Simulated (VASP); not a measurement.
Output of a VASP run:

### OSZICAR
```
       N       E                     dE             d eps       ncg     rms          rms(c)
DAV:   1     0.735324879608E+02    0.73532E+02   -0.59521E+03   456   0.111E+03
DAV:   2    -0.436458230588E+01   -0.77897E+02   -0.73480E+02   658   0.298E+02
DAV:   3    -0.109364968403E+02   -0.65719E+01   -0.63690E+01   738   0.665E+01
DAV:   4    -0.110523390733E+02   -0.11584E+00   -0.11569E+00   706   0.753E+00
DAV:   5    -0.110535705208E+02   -0.12314E-02   -0.12307E-02   714   0.763E-01    0.121E+01
DAV:   6    -0.107083011862E+02    0.34527E+00   -0.10471E+00   696   0.592E+00    0.868E+00
DAV:   7    -0.107186152410E+02   -0.10314E-01   -0.16367E-01   760   0.266E+00    0.347E+00
DAV:   8    -0.107231974278E+02   -0.45822E-02   -0.19681E-02   653   0.969E-01    0.183E-01
DAV:   9    -0.107234562224E+02   -0.25879E-03   -0.87924E-04   601   0.250E-01    0.123E-01
DAV:  10    -0.107237125107E+02   -0.25629E-03   -0.39873E-04   679   0.142E-01    0.823E-02
DAV:  11    -0.107236974850E+02    0.15026E-04   -0.14103E-04   704   0.652E-02    0.242E-02
DAV:  12    -0.107236969798E+02    0.50514E-06   -0.64084E-06   720   0.211E-02
   1 F= -.10723697E+02 E0= -.10723697E+02  d E =-.107237E+02
       N       E                     dE             d eps       ncg     rms          rms(c)
DAV:   1    -0.109445240331E+02   -0.22083E+00   -0.40659E+00   602   0.197E+01    0.386E+00
DAV:   2    -0.107853455170E+02    0.15918E+00   -0.27849E-01   639   0.329E+00    0.145E+00
DAV:   3    -0.107477091832E+02    0.37636E-01   -0.76960E-02   679   0.232E+00    0.859E-01
DAV:   4    -0.107442115345E+02    0.34976E-02   -0.50335E-03   711   0.898E-01    0.564E-01
DAV:   5    -0.107434797240E+02    0.73181E-03   -0.28490E-03   691   0.599E-01    0.164E-01
DAV:   6    -0.107434539620E+02    0.25762E-04   -0.22074E-04   683   0.102E-01    0.154E-02
DAV:   7    -0.107434549374E+02   -0.97545E-06   -0.40927E-06   687   0.201E-02
   2 F= -.10743455E+02 E0= -.10743455E+02  d E =-.197580E-01
       N       E                     dE             d eps       ncg     rms          rms(c)
DAV:   1    -0.107542916990E+02   -0.10838E-01   -0.18388E-01   631   0.415E+00    0.786E-01
DAV:   2    -0.107471117215E+02    0.71800E-02   -0.12595E-02   636   0.703E-01    0.322E-01
DAV:   3    -0.107453825353E+02    0.17292E-02   -0.35788E-03   682   0.503E-01    0.160E-01
DAV:   4    -0.107452156829E+02    0.16685E-03   -0.24570E-04   719   0.196E-01    0.108E-01
DAV:   5    -0.107451835978E+02    0.32085E-04   -0.11374E-04   694   0.117E-01    0.354E-02
DAV:   6    -0.107451798194E+02    0.37783E-05   -0.10739E-05   685   0.219E-02    0.245E-03
DAV:   7    -0.107451795963E+02    0.22314E-06   -0.13722E-07   301   0.444E-03
   3 F= -.10745180E+02 E0= -.10745180E+02  d E =-.214826E-01
```

File OUTCAR:
```
------------------------ aborting loop because EDIFF is reached ----------------------------------------
  FORCE on cell =-STRESS in cart. coord.  units (eV):
  Direction    XX          YY          ZZ          XY          YZ          ZX
  --------------------------------------------------------------------------------------
  Total        0.0025609      0.0025609      0.0025609     -0.0000000     -0.0000000      0.0000000
  in kB        0.0810193      0.0810193      0.0810193     -0.0000000     -0.0000000      0.0000000
  external PRESSURE =       0.0810193 kB  Pullay stress =       0.0000000 kB
  volume of cell :       50.64
      direct lattice vectors                 reciprocal lattice vectors
    -0.000000000  2.936469082  2.936469082    -0.170272523  0.170272523  0.170272523
     2.936469082  0.000000000  2.936469082     0.170272523 -0.170272523  0.170272523
     2.936469082  2.936469082  0.000000000     0.170272523  0.170272523 -0.170272523
  FREE ENERGIE OF THE ION-ELECTRON SYSTEM (eV)
  ---------------------------------------------------
  free  energy   TOTEN  =       -10.7451795963 eV

  energy  without entropy=      -10.7451795963  energy(sigma->0) =      -10.74517960

 reached required accuracy - stopping structural energy minimisation
```
(Selected blocks of OUTCAR.)

**POSCAR**
```
EuS
1
    0.0000000000     2.9850000000     2.9850000000
    2.9850000000     0.0000000000     2.9850000000
    2.9850000000     2.9850000000     0.0000000000
Eu S
1 1
Direct
  0.0000000000   0.0000000000   0.0000000000
  0.5000000000   0.5000000000   0.5000000000
```

Question: Reconstruct the remaining input files.

Answer: Several could match; the one computed here: the input of the run itself, PW91 GGA, plane waves, VASP's PBE PAW potentials (set 64).

**INCAR**
```
# general
SYSTEM  = EuS
PREC    = Accurate
ENCUT   = 520   # plane-wave cut-off (eV)
LREAL   = .FALSE.   # projection in real space or not
LASPH   = .TRUE.   # aspherical one-centre terms

# electronic loop
EDIFF   = 1E-6   # SCF stop (eV)
NELM    = 100   # most electronic steps
ALGO    = Normal
LMAXMIX = 6

# smearing
ISMEAR  = 0
SIGMA   = 0.05

# functional
GGA     = 91

# ions
IBRION  = 2   # conjugate gradients
NSW     = 60
ISIF    = 3   # ions, shape and volume
EDIFFG  = -0.01   # ionic stop

# output
LWAVE   = .FALSE.
LCHARG  = .FALSE.
```

### KPOINTS
```
Automatic mesh
0
G
7 7 7
0 0 0
```

POTCAR, in this order: Eu_2 S (PBE.64 set). Program: vasp_std.

The 4f electrons are frozen in the core of the lanthanide potential, so 4f levels, which can set the real gap, and their magnetism are missing. Energy and stress use the plane-wave basis of the starting cell.

The compound is EuS in the rock salt structure. This run relaxes it. Symmetry was kept, so distortions that lower it aren't found.
